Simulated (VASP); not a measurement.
Consider the following.

```xyz
3
Lattice="1.4942 -2.5881 0.0000 1.4942 2.5881 0.0000 0.0000 0.0000 3.2706" Properties=species:S:1:pos:R:3 pbc="T T T"
Al     0.0000     0.0000     3.2706
B      1.4942     0.8627     1.6353
B      1.4942    -0.8627     1.6353
```

All values below come from r2SCAN meta-GGA, VASP's PBE PAW potentials (set 64) (plane waves; VASP). Run with 600 eV cut-off, 12×12×10 Γ-centred mesh, first-order Methfessel-Paxton smearing of 0.10 eV, potentials Al B.

Each relaxation starts from this cell; other phases were not tried. The cell was relaxed with PBE, not r2SCAN. In r2SCAN it is under about 1.4 GPa of compression in the plane and 1.7 GPa of tension along c, so the changes below mix the effect of pressure with that of the functional. At 2 GPa the two are of similar size, above all in the cell's shape.

The cell is relaxed at 2 GPa. What happens?

The volume per atom goes from 8.43 to 8.35 Å³ (-1.0 %), and the cell becomes a = 2.9859 Å, b = 2.9859 Å, c = 3.2441 Å, α = 90.00°, β = 90.00°, γ = 120.00°, space group P6/mmm.

The cell is relaxed at 20 GPa. What happens?

The volume per atom goes from 8.43 to 7.73 Å³ (-8.4 %), and the cell becomes a = b = 2.921 Å, c = 3.137 Å, α = β = 90.00°, γ = 120.00°, space group P6/mmm.

Failed runs are left out, and for metals the shear rows, which the mesh's noise covers.

The compound is AlB2 in the AlB2 type structure. The electron count is odd and the run is not spin-polarised, which forces a metal.
